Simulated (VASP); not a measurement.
Method: PBE GGA, VASP's PBE PAW potentials (set 64) (plane waves; VASP).

Input for VASP

File KPOINTS:
```
Automatic
0
gamma
 9 5 1
```

INCAR:
```
SYSTEM = IrO2(110) slab
PREC = Normal
ENCUT = 450
EDIFF = 1E-6
NELM = 100
ALGO = Normal
LREAL = Auto
LASPH = .TRUE.
ISMEAR = 1
SIGMA = 0.1
GGA = PE
LMAXMIX = 6
LWAVE = .FALSE.
LCHARG = .FALSE.
NELMIN = 4
LDIPOL = .TRUE.
IDIPOL = 3
DIPOL = 0.5 0.5 0.5
LVHAR = .TRUE.
LORBIT = 11
```

File POSCAR:
```
IrO2(110) slab
1.0
  3.1867902442   0.0000000000   0.0000000000
  0.0000000000   6.4246244315   0.0000000000
  0.0000000000   0.0000000000  31.2045466635
O Ir
20 10
Cart
  0.0000000000   3.2123122157   7.9581759154
  3.1867902442   0.0000000000  11.1912890056
  1.5933951221   5.2045557588   9.0999121958
  1.5933951221   1.2200686727   9.0999121958
  3.1867902442   3.2123122157  10.3869958626
  3.1867902442   3.2123122157  14.3640002412
  1.5933951221   1.9816588638  12.3807449139
  1.5933951221   4.4429655677  12.3807449139
  0.0000000000   0.0000000000  13.6391403312
  3.1867902442   0.0000000000  17.5654063323
  1.5933951221   5.1929814060  15.6022733318
  1.5933951221   1.2316430255  15.6022733318
  3.1867902442   3.2123122157  16.8405464223
  3.1867902442   3.2123122157  20.8175508009
  1.5933951221   1.9816588638  18.8238017496
  1.5933951221   4.4429655677  18.8238017496
  0.0000000000   0.0000000000  20.0132576579
  1.5933951221   5.2045557588  22.1046344677
  1.5933951221   1.2200686727  22.1046344677
  3.1867902442   3.2123122157  23.2463707481
  0.0000000000   0.0000000000   9.2403560061
  1.5933951221   3.2123122157   9.1366645052
  0.0000000000   3.2123122157  12.3718144191
  1.5933951221   0.0000000000  12.4088956276
  3.1867902442   0.0000000000  15.6022733318
  1.5933951221   3.2123122157  15.6022733318
  3.1867902442   3.2123122157  18.8327322444
  1.5933951221   0.0000000000  18.7956510359
  3.1867902442   0.0000000000  21.9641906574
  1.5933951221   3.2123122157  22.0678821583
```

POTCAR, in this order: O Ir (PBE.64 set). Program: vasp_std. Read from the step before: WAVECAR.

Unless said otherwise, spin-orbit coupling is left out, though it shifts the bands of the heavy elements here.

**Question.** Estimate the energy per atom (σ→0), band gap (on the k-mesh).

**Answer.** 
```json
{
  "energy per atom (σ→0)": "-6.924 eV/atom",
  "band gap (on the k-mesh)": "none (metal, semimetal or under 0.01 eV)"
}
```

**OSZICAR**
```
       N       E                     dE             d eps       ncg     rms          rms(c)
DAV:   1    -0.207727871646E+03   -0.20773E+03   -0.14298E-04  6248   0.508E-02    0.840E-02
DAV:   2    -0.207730101422E+03   -0.22298E-02   -0.75463E-03  6616   0.359E-01    0.590E-01
DAV:   3    -0.207727756037E+03    0.23454E-02   -0.61318E-03  6632   0.305E-01    0.440E-02
DAV:   4    -0.207727812253E+03   -0.56216E-04   -0.71703E-05  5234   0.302E-02    0.151E-02
DAV:   5    -0.207727816947E+03   -0.46937E-05   -0.87580E-06  4592   0.122E-02    0.923E-03
DAV:   6    -0.207727816969E+03   -0.22181E-07   -0.99455E-07  2442   0.565E-03
   1 F= -.20772782E+03 E0= -.20772616E+03  d E =-.497829E-02
```

The cell is a thin slab with vacuum, built from IrO2 (rutile): (110) face.
